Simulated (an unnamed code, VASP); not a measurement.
# Cross-check of SnSe2 between VASP and the unnamed code, part 2 of 3

One calculation is typed for both programs; each brings its own data sets. How far apart do they land? The cell is taken from a series of runs on this material, whose earlier steps may have relaxed, scaled, displaced or heated it; both programs get it as it stands.

VASP 6.6.1 and the unnamed code.

So far: Set-up; the unnamed code: zone-centre phonons, PBE, pair 1.

### 3. VASP: zone-centre phonons, PBE, pair 1

Level of this step: PBE; plane waves and PAW (Sn_d, Se) (VASP).

The same cell, functional and mesh now go to VASP, with its own data sets.

Lines of VASP's logs that name or quote its potential files are left out.

Contents of INCAR:

```
SYSTEM = SnSe2
PREC = Accurate
ENCUT = 500
EDIFF = 1E-08
NELM = 120
ISMEAR = 0
SIGMA = 0.01
LREAL = .FALSE.
ALGO = Normal
GGA = PE
NBANDS = 19
LORBIT = 11
LWAVE = .FALSE.
LCHARG = .FALSE.
ISIF = 2
IBRION = 8
LASPH = .TRUE.
GGA_COMPAT = .FALSE.
EFERMI = MIDGAP
NELMDL = -8
KPAR = 2
```

Contents of POSCAR:

```
SnSe2
1.0
    3.8683279779      0.0000000000      0.0000000000
   -1.9341639889      3.4505724080      0.0000000000
    0.0000000000      0.0000000000     29.9272000000
Sn Se
1 2
Direct
    0.0000000000      0.0000000000      0.3341441899
    0.3333647632      0.6667295263      0.3868187161
    0.6666352368      0.3332704737      0.2814696637
```

Contents of KPOINTS:

```
Automatic mesh
0
Gamma
9 9 1
0 0 0
```

The projector-augmented-wave data sets are Sn_d and Se (PBE family, release 64).

Run with:

```bash
$ mpirun -np 2 vasp_std
```

Numbers of over 12 decimals in the logs are rounded to 6 here.

What it wrote:

```text
[banner, memory and clock lines left out]
running    2 mpi-ranks, on    1 nodes
 distrk:  each k-point on    1 cores,    2 groups
 distr:  one band on    1 cores,    1 groups

 POSCAR found type information on POSCAR SnSe
 POSCAR found :  2 types and       3 ions
 LDA part: xc-table for (Slater+PW92), standard interpolation
 POSCAR, INCAR and KPOINTS ok, starting setup
 FFT: planning ... GRIDC
 FFT: planning ... GRID_SOFT
 FFT: planning ... GRID
 WAVECAR not read
 entering main loop
       N       E                     dE             d eps       ncg     rms          rms(c)
DAV:   1     0.173783059024E+03    0.17378E+03   -0.10211E+04  1150   0.984E+02
DAV:   2     0.904371824942E+01   -0.16474E+03   -0.16084E+03  1280   0.213E+02
DAV:   3    -0.115277521315E+02   -0.20571E+02   -0.20507E+02  1196   0.855E+01
DAV:   4    -0.121208324569E+02   -0.59308E+00   -0.59207E+00  1346   0.178E+01
DAV:   5    -0.121323915420E+02   -0.11559E-01   -0.11558E-01  1391   0.257E+00
DAV:   6    -0.121326050986E+02   -0.21356E-03   -0.21355E-03  1325   0.289E-01
DAV:   7    -0.121326176098E+02   -0.12511E-04   -0.12511E-04  1459   0.527E-02
DAV:   8    -0.121326176905E+02   -0.80718E-07   -0.80548E-07  1355   0.477E-03    0.455E+00
DAV:   9    -0.118594213683E+02    0.27320E+00   -0.63412E-01  1449   0.785E+00    0.295E+00
DAV:  10    -0.118464362364E+02    0.12985E-01   -0.22229E-01  1076   0.300E+00    0.547E-01
DAV:  11    -0.118430158443E+02    0.34204E-02   -0.24847E-02  1185   0.154E+00    0.279E-01
DAV:  12    -0.118434709638E+02   -0.45512E-03   -0.24251E-03  1106   0.326E-01    0.623E-02
DAV:  13    -0.118434872630E+02   -0.16299E-04   -0.12867E-04  1459   0.104E-01    0.305E-02
DAV:  14    -0.118435271833E+02   -0.39920E-04   -0.79411E-05  1103   0.464E-02    0.828E-03
[...]
DAV:  21    -0.118436808950E+02   -0.21913E-05   -0.24083E-08  1066   0.995E-04    0.233E-04
DAV:  22    -0.118436826676E+02   -0.17726E-05   -0.48667E-08  1014   0.576E-04    0.289E-04
DAV:  23    -0.118436831316E+02   -0.46405E-06   -0.14310E-09  1079   0.264E-04    0.177E-04
DAV:  24    -0.118436837156E+02   -0.58393E-06   -0.55886E-09   924   0.227E-04    0.911E-05
DAV:  25    -0.118436838658E+02   -0.15021E-06    0.83375E-10  1070   0.111E-04    0.529E-05
DAV:  26    -0.118436839573E+02   -0.91472E-07    0.11114E-09   946   0.792E-05    0.311E-05
DAV:  27    -0.118436839762E+02   -0.18910E-07    0.18325E-09   988   0.405E-05    0.940E-06
DAV:  28    -0.118436839792E+02   -0.30755E-08    0.19023E-09   884   0.321E-05
   1 F= -.11843684E+02 E0= -.11843684E+02  d E =0.000000E+00
 Linear response reoptimize wavefunctions to high precision
DAV:   1    -0.118436839822E+02   -0.29822E-08    0.19049E-09   994   0.181E-05
DAV:   2    -0.118436839822E+02    0.16371E-10    0.19052E-09   682   0.786E-06
DAV:   3    -0.118436839822E+02    0.27285E-10    0.19060E-09   679   0.465E-06
 Linear response DOF=           6
 Linear response progress:
  Degree of freedom:   1/  6
       N       E                     dE             d eps       ncg     rms          rms(c)
RMM:   1    -0.209151165136E+00   -0.20915E+00    0.70145E-01  1144   0.128E+01
RMM:   2    -0.214308431967E+00   -0.51573E-02   -0.14347E-02  1705   0.878E-01    0.746E-02
RMM:   3    -0.214164909416E+00    0.14352E-03   -0.12616E-03  1841   0.241E-01    0.394E-02
RMM:   4    -0.213907129222E+00    0.25778E-03   -0.12769E-04  1903   0.806E-02    0.201E-02
RMM:   5    -0.213766692583E+00    0.14044E-03   -0.23640E-05  1836   0.347E-02    0.536E-03
RMM:   6    -0.213762426654E+00    0.42659E-05   -0.29587E-06  2034   0.130E-02    0.242E-03
RMM:   7    -0.213772305382E+00   -0.98787E-05   -0.45991E-07  1966   0.498E-03    0.550E-04
RMM:   8    -0.213771526114E+00    0.77927E-06   -0.71711E-08  2036   0.197E-03    0.270E-04
RMM:   9    -0.213773194699E+00   -0.16686E-05   -0.67109E-08  1981   0.864E-04    0.280E-05
RMM:  10    -0.213773467640E+00   -0.27294E-06   -0.21018E-08  2132   0.380E-04    0.235E-05
RMM:  11    -0.213773581605E+00   -0.11396E-06   -0.17949E-08  2068   0.182E-04    0.121E-05
RMM:  12    -0.213773624933E+00   -0.43328E-07    0.10054E-08  2114   0.953E-05    0.354E-06
RMM:  13    -0.213773623579E+00    0.13539E-08   -0.59310E-09  2085   0.518E-05    0.318E-06
 first order change of Fermi-energy   0.19238E-03
 force on displaced ion       1 direction 1 :  -4.813   0.000   0.000
 Linear response progress:
  Degree of freedom:   2/  6
       N       E                     dE             d eps       ncg     rms          rms(c)
RMM:   1    -0.209481324171E+00   -0.20948E+00    0.68526E-01  1144   0.128E+01
RMM:   2    -0.214718512084E+00   -0.52372E-02   -0.14157E-02  1705   0.868E-01    0.743E-02
RMM:   3    -0.214569262289E+00    0.14925E-03   -0.12301E-03  1866   0.239E-01    0.392E-02
RMM:   4    -0.214314192027E+00    0.25507E-03   -0.12725E-04  1899   0.800E-02    0.202E-02
RMM:   5    -0.214175641186E+00    0.13855E-03   -0.23639E-05  1888   0.351E-02    0.576E-03
RMM:   6    -0.214168088910E+00    0.75523E-05   -0.32224E-06  2074   0.133E-02    0.292E-03
RMM:   7    -0.214175552632E+00   -0.74637E-05   -0.41426E-07  1987   0.515E-03    0.290E-04
RMM:   8    -0.214177010601E+00   -0.14580E-05   -0.48476E-08  2084   0.202E-03    0.134E-04
RMM:   9    -0.214178165445E+00   -0.11548E-05    0.20555E-09  2008   0.879E-04    0.215E-05
[...]
Linear response progress:
  Degree of freedom:   3/  6
       N       E                     dE             d eps       ncg     rms          rms(c)
RMM:   1    -0.235187762940E+00   -0.23519E+00    0.76496E-01  1157   0.135E+01
RMM:   2    -0.239263144342E+00   -0.40754E-02   -0.16863E-02  1730   0.899E-01    0.108E-01
RMM:   3    -0.238234033771E+00    0.10291E-02   -0.19337E-03  1914   0.278E-01    0.682E-02
RMM:   4    -0.237693472630E+00    0.54056E-03   -0.25867E-04  1882   0.103E-01    0.391E-02
RMM:   5    -0.237161682246E+00    0.53179E-03   -0.18867E-04  1873   0.772E-02    0.115E-02
RMM:   6    -0.237112221658E+00    0.49461E-04   -0.38528E-05  2006   0.297E-02    0.602E-03
RMM:   7    -0.237181185275E+00   -0.68964E-04   -0.15349E-05  1927   0.125E-02    0.157E-03
RMM:   8    -0.237168666135E+00    0.12519E-04   -0.33413E-06  1951   0.553E-03    0.110E-03
RMM:   9    -0.237179275425E+00   -0.10609E-04   -0.18375E-06  1964   0.243E-03    0.191E-04
RMM:  10    -0.237181141932E+00   -0.18665E-05   -0.16448E-06  2039   0.103E-03    0.124E-04
RMM:  11    -0.237184040417E+00   -0.28985E-05   -0.50697E-07  1897   0.914E-04    0.175E-04
RMM:  12    -0.237183379610E+00    0.66081E-06   -0.65518E-07  2016   0.350E-04    0.141E-04
RMM:  13    -0.237181868607E+00    0.15110E-05   -0.10545E-07  1923   0.320E-04    0.352E-05
RMM:  14    -0.237181675204E+00    0.19340E-06    0.20601E-07  2054   0.118E-04    0.174E-05
RMM:  15    -0.237181522744E+00    0.15246E-06    0.29832E-08  1921   0.730E-05    0.135E-05
RMM:  16    -0.237181489137E+00    0.33607E-07    0.10142E-07  2056   0.358E-05    0.833E-06
RMM:  17    -0.237181661872E+00   -0.17274E-06   -0.21390E-08  1903   0.362E-05    0.383E-06
RMM:  18    -0.237181635099E+00    0.26773E-07   -0.21870E-08  2018   0.134E-05    0.209E-06
RMM:  19    -0.237181634169E+00    0.93054E-09    0.65542E-10  1825   0.120E-05    0.147E-06
 first order change of Fermi-energy   0.95520E-03
 force on displaced ion       1 direction 3 :   0.000   0.600 -14.532
 Linear response progress:
  Degree of freedom:   4/  6
       N       E                     dE             d eps       ncg     rms          rms(c)
RMM:   1    -0.793008460626E-01   -0.79301E-01    0.66790E-02  3584   0.139E+00
RMM:   2    -0.789201941255E-01    0.38065E-03   -0.24219E-03  2635   0.263E-01    0.859E-02
RMM:   3    -0.791339593985E-01   -0.21377E-03   -0.17806E-04  2944   0.782E-02    0.456E-02
RMM:   4    -0.794410710642E-01   -0.30711E-03   -0.58756E-05  3026   0.462E-02    0.730E-03
RMM:   5    -0.794619139817E-01   -0.20843E-04   -0.46831E-06  3184   0.142E-02    0.345E-03
RMM:   6    -0.794551455253E-01    0.67685E-05   -0.44944E-07  3181   0.401E-03    0.120E-03
RMM:   7    -0.794603711544E-01   -0.52256E-05   -0.81151E-08  3221   0.149E-03    0.395E-04
RMM:   8    -0.794618452732E-01   -0.14741E-05    0.15000E-07  3215   0.520E-04    0.745E-05
RMM:   9    -0.794618114202E-01    0.33853E-07    0.14961E-07  3375   0.185E-04    0.171E-05
RMM:  10    -0.794617517985E-01    0.59622E-07   -0.27500E-08  3429   0.638E-05    0.712E-06
RMM:  11    -0.794618024775E-01   -0.50679E-07    0.21328E-08  3231   0.258E-05    0.299E-06
RMM:  12    -0.794618010310E-01    0.14465E-08    0.21265E-08  3504   0.105E-05    0.936E-07
 first order change of Fermi-energy   0.30110E-04
 force on displaced ion       2 direction 1 :  -2.794  -0.002   0.001
 Linear response progress:
  Degree of freedom:   5/  6
       N       E                     dE             d eps       ncg     rms          rms(c)
RMM:   1    -0.799619028701E-01   -0.79962E-01    0.67364E-02  2193   0.139E+00
RMM:   2    -0.795117217620E-01    0.45018E-03   -0.24178E-03  1620   0.254E-01    0.854E-02
RMM:   3    -0.797093836226E-01   -0.19766E-03   -0.17513E-04  1790   0.758E-02    0.455E-02
RMM:   4    -0.800101222562E-01   -0.30074E-03   -0.62206E-05  1842   0.473E-02    0.735E-03
RMM:   5    -0.800261079803E-01   -0.15986E-04   -0.53367E-06  1958   0.152E-02    0.348E-03
RMM:   6    -0.800198620991E-01    0.62459E-05   -0.49946E-07  1942   0.413E-03    0.131E-03
RMM:   7    -0.800247952988E-01   -0.49332E-05   -0.47382E-08  1963   0.157E-03    0.423E-04
RMM:   8    -0.800267289246E-01   -0.19336E-05   -0.98284E-09  1957   0.510E-04    0.122E-04
RMM:   9    -0.800269674827E-01   -0.23856E-06    0.69470E-09  2010   0.188E-04    0.344E-05
RMM:  10    -0.800267777447E-01    0.18974E-06    0.53497E-08  2001   0.858E-05    0.961E-06
RMM:  11    -0.800268273110E-01   -0.49566E-07   -0.59914E-08  2069   0.357E-05    0.818E-06
RMM:  12    -0.800268502183E-01   -0.22907E-07    0.18818E-08  2007   0.219E-05    0.277E-06
RMM:  13    -0.800268491298E-01    0.10885E-08    0.38440E-08  2008   0.140E-05    0.206E-06
 first order change of Fermi-energy  -0.48201E-01
 force on displaced ion       2 direction 2 :  -0.000  -2.522   0.217
 Linear response progress:
  Degree of freedom:   6/  6
       N       E                     dE             d eps       ncg     rms          rms(c)
RMM:   1    -0.113744922052E+00   -0.11374E+00    0.65900E-02  2193   0.145E+00
RMM:   2    -0.112111252662E+00    0.16337E-02   -0.22549E-03  1698   0.239E-01    0.894E-02
RMM:   3    -0.111907205408E+00    0.20405E-03   -0.28293E-04  1846   0.881E-02    0.415E-02
RMM:   4    -0.111854250303E+00    0.52955E-04   -0.56178E-05  1877   0.408E-02    0.226E-02
RMM:   5    -0.111847286811E+00    0.69635E-05   -0.30692E-05  1867   0.282E-02    0.797E-03
RMM:   6    -0.111841893528E+00    0.53933E-05   -0.22128E-06  1932   0.881E-03    0.343E-03
RMM:   7    -0.111840157107E+00    0.17364E-05   -0.40264E-07  1879   0.372E-03    0.584E-04
RMM:   8    -0.111842172279E+00   -0.20152E-05   -0.91261E-08  1841   0.150E-03    0.283E-04
RMM:   9    -0.111844307101E+00   -0.21348E-05   -0.11334E-07  1903   0.895E-04    0.176E-04
RMM:  10    -0.111845431453E+00   -0.11244E-05   -0.31147E-08  1877   0.526E-04    0.855E-05
RMM:  11    -0.111846902004E+00   -0.14706E-05    0.74168E-08  1895   0.467E-04    0.601E-05
RMM:  12    -0.111847587350E+00   -0.68535E-06   -0.32372E-07  1928   0.285E-04    0.324E-05
RMM:  13    -0.111847571769E+00    0.15581E-07   -0.26952E-07  1974   0.110E-04    0.202E-05
RMM:  14    -0.111847553892E+00    0.17878E-07   -0.16435E-07  1932   0.860E-05    0.877E-06
RMM:  15    -0.111847557715E+00   -0.38233E-08   -0.33285E-08  1981   0.520E-05    0.653E-06
 first order change of Fermi-energy   0.28176E+00
 force on displaced ion       2 direction 3 :   0.000   0.214  -7.912
 Linear response finished
```

From OUTCAR (step 3):

```text
ion  position               nearest neighbor table
   1  0.000  0.000  0.334-   3 2.75   2 2.75   3 2.75   2 2.75   3 2.79   2 2.79
   2  0.333  0.667  0.387-   1 2.75   1 2.75   1 2.79
   3  0.667  0.333  0.281-   1 2.75   1 2.75   1 2.79

  LATTYP: Found a base centered orthorhombic cell.
 ALAT       =     3.8683279779
 B/A-ratio  =     1.7840123318
 C/A-ratio  =     7.7364691337

 Subroutine GETGRP returns: Found  4 space group operations
 (whereof  2 operations were pure point group operations)

The static configuration has the point symmetry C_1h.
 The point group associated with its full space group is C_2h.

 Found     25 irreducible k-points:

   k-points           NKPTS =     25   k-points in BZ     NKDIM =     25   number of bands    NBANDS=     19

   dimension x,y,z NGX =    28 NGY =   30 NGZ =  224
   dimension x,y,z NGXF=    56 NGYF=   60 NGZF=  448

   ENCUT  =  500.0 eV  36.75 Ry    6.06 a.u.   7.05  7.21 54.56*2*pi/ulx,y,z

   NELECT =      26.0000    total number of electrons

 k-points in reciprocal lattice and weights: Automatic mesh
   0.00000000  0.00000000  0.00000000       0.012
   0.11111111  0.00000000  0.00000000       0.049
   0.22222222  0.00000000  0.00000000       0.049
   0.33333333  0.00000000  0.00000000       0.049
   0.44444444  0.00000000  0.00000000       0.049
   0.00000000  0.11111111  0.00000000       0.025
   0.11111111  0.11111111  0.00000000       0.049
   0.22222222  0.11111111  0.00000000       0.049
   0.33333333  0.11111111  0.00000000       0.049
[...]
0.00000000  0.44444444  0.00000000       0.025
   0.11111111  0.44444444  0.00000000       0.025

 average (electrostatic) potential at core
       1-110.8786       2 -61.4862       3 -61.4862

  Total       -0.2851652     -1.3127761      0.0279736     -0.0000000     -0.0008787     -0.0000000
  in kB       -1.1437382     -5.2652709      0.1121964     -0.0000000     -0.0035243     -0.0000000
  external PRESSURE =      -2.0989376 kB  Pullay stress =       0.0000000 kB

  energy-cutoff  :      500.00
  volume of cell :      399.47
      direct lattice vectors                 reciprocal lattice vectors
     3.868327978  0.000000000  0.000000000     0.258509621  0.144903495  0.000000000
    -1.934163989  3.450572408  0.000000000     0.000000000  0.289806989  0.000000000
     0.000000000  0.000000000 29.927200000     0.000000000  0.000000000  0.033414419

 POSITION                                       TOTAL-FORCE (eV/Angst)
 -----------------------------------------------------------------------------------
      0.00000      0.00000     10.00000         0.000000     -0.000000      0.000000
      0.00000      2.30060     11.57640        -0.000000     -0.000286      0.012598
      1.93416      1.14997      8.42360         0.000000      0.000286     -0.012598
 -----------------------------------------------------------------------------------
    total drift:                                0.000001      0.000001      0.000002

 Eigenvectors and eigenvalues of the dynamical matrix
 ----------------------------------------------------

   1 f  =    7.248165 THz    45.541566 2PiTHz  241.772770 cm-1    29.975990 meV
             X         Y         Z           dx          dy          dz
      0.000000  0.000000 10.000000     0.000000    0.042643   -0.754305
      0.000000  2.300599 11.576401    -0.000000   -0.026242    0.462509
      1.934164  1.149974  8.423599    -0.000000   -0.026242    0.462509

   2 f  =    5.146898 THz    32.338914 2PiTHz  171.682039 cm-1    21.285850 meV
             X         Y         Z           dx          dy          dz
      0.000000  0.000000 10.000000     0.000000   -0.000000    0.000000
      0.000000  2.300599 11.576401    -0.000000   -0.016576    0.706912
      1.934164  1.149974  8.423599     0.000000    0.016576   -0.706912

   3 f  =    4.170075 THz    26.201352 2PiTHz  139.098717 cm-1    17.246035 meV
             X         Y         Z           dx          dy          dz
      0.000000  0.000000 10.000000     0.754900    0.000000    0.000000
      0.000000  2.300599 11.576401    -0.463749   -0.000000   -0.000000
      1.934164  1.149974  8.423599    -0.463749   -0.000000   -0.000000

   4 f  =    3.764860 THz    23.655312 2PiTHz  125.582208 cm-1    15.570202 meV
             X         Y         Z           dx          dy          dz
      0.000000  0.000000 10.000000     0.000000   -0.753308   -0.042783
      0.000000  2.300599 11.576401    -0.000000    0.463320    0.026128
      1.934164  1.149974  8.423599    -0.000000    0.463320    0.026128

   5 f  =    3.133331 THz    19.687296 2PiTHz  104.516656 cm-1    12.958408 meV
             X         Y         Z           dx          dy          dz
      0.000000  0.000000 10.000000    -0.000000   -0.000000    0.000000
      0.000000  2.300599 11.576401     0.707107    0.000000    0.000000
      1.934164  1.149974  8.423599    -0.707107   -0.000000   -0.000000

   6 f  =    3.073182 THz    19.309370 2PiTHz  102.510309 cm-1    12.709653 meV
             X         Y         Z           dx          dy          dz
      0.000000  0.000000 10.000000    -0.000000    0.000000    0.000000
      0.000000  2.300599 11.576401    -0.000000    0.706912    0.016576
      1.934164  1.149974  8.423599     0.000000   -0.706912   -0.016576

   7 f/i=    0.000459 THz     0.002886 2PiTHz    0.015323 cm-1     0.001900 meV
             X         Y         Z           dx          dy          dz
      0.000000  0.000000 10.000000    -0.000000    0.050946    0.653144
      0.000000  2.300599 11.576401    -0.000000    0.041536    0.532615
      1.934164  1.149974  8.423599    -0.000000    0.041536    0.532615

   8 f/i=    0.004201 THz     0.026396 2PiTHz    0.140133 cm-1     0.017374 meV
             X         Y         Z           dx          dy          dz
      0.000000  0.000000 10.000000     0.655840   -0.000000    0.000000
      0.000000  2.300599 11.576401     0.533795   -0.000000    0.000000
      1.934164  1.149974  8.423599     0.533795   -0.000000    0.000000

   9 f/i=    0.006058 THz     0.038061 2PiTHz    0.202057 cm-1     0.025052 meV
             X         Y         Z           dx          dy          dz
      0.000000  0.000000 10.000000     0.000000    0.654303   -0.050952
      0.000000  2.300599 11.576401     0.000000    0.531903   -0.041532
      1.934164  1.149974  8.423599     0.000000    0.531903   -0.041532

 ELASTIC MODULI CONTR FROM IONIC RELAXATION (kBar)
 Direction    XX          YY          ZZ          XY          YZ          ZX
 --------------------------------------------------------------------------------
 XX         -28.9976    -29.3391    -69.3647     -0.0000      4.9563      0.0000
 YY         -29.3391    -29.6994    -70.0139     -0.0000      5.8003      0.0000
 ZZ         -69.3647    -70.0139   -167.8388     -0.0000      2.9002      0.0000
 XY          -0.0000     -0.0000     -0.0000     -0.5118      0.0000     -6.1431
 YZ           4.9563      5.8003      2.9002      0.0000    -42.7822     -0.0000
 ZX           0.0000      0.0000      0.0000     -6.1431     -0.0000    -73.7391
 --------------------------------------------------------------------------------
```

The gap is read on the k-mesh alone, so it is an upper bound where the band edges lie off the mesh. Energies printed during the response cycles are not total energies of the cell.

### 4. Differences

Known differences besides the potentials themselves: fixed occupations in the unnamed code, narrow Gaussian smearing in VASP; the unnamed code cuts the interaction across the vacuum, VASP repeats the sheet without a dipole correction; the data sets hold 46 valence electrons in the unnamed code (on its PAW soft_1 files) and 26 in VASP; the cutoff is 420 eV in the unnamed code and 500 eV in VASP. Total energies have different zeros and are not compared.

The two programs side by side:

```csv
quantity,unnamed code,VASP,difference
optical mode 1 (cm⁻¹),102.2,102.5,-0.27 %
optical mode 2 (cm⁻¹),104.5,104.5,-0.02 %
optical mode 3 (cm⁻¹),125.5,125.6,-0.03 %
optical mode 4 (cm⁻¹),139.0,139.1,-0.07 %
optical mode 5 (cm⁻¹),171.4,171.7,-0.15 %
optical mode 6 (cm⁻¹),241.2,241.8,-0.26 %
```

Modes are paired by rising frequency, not by their patterns, so a pair may set unlike modes beside each other; they are those without the splitting of longitudinal modes. Where the cell holds vacuum, a pressure given here is an average over it and none of the material.

[end of part 2 of 3]

[Lines on the potential files, build, host, timing and source positions are cut from VASP's logs without a mark.]

[Logs are printed without paths, hosts, clocks, repeated set-up lines and the standing remarks that a program may print on its own settings, such as how far it seeks lower states.]

[Hosts, paths, dates, database ids (printed as entryN), source tags and the programs' standing remarks are cut or masked in the printed files.]

[VASP runs that did not converge can be left out without a line of their own.]
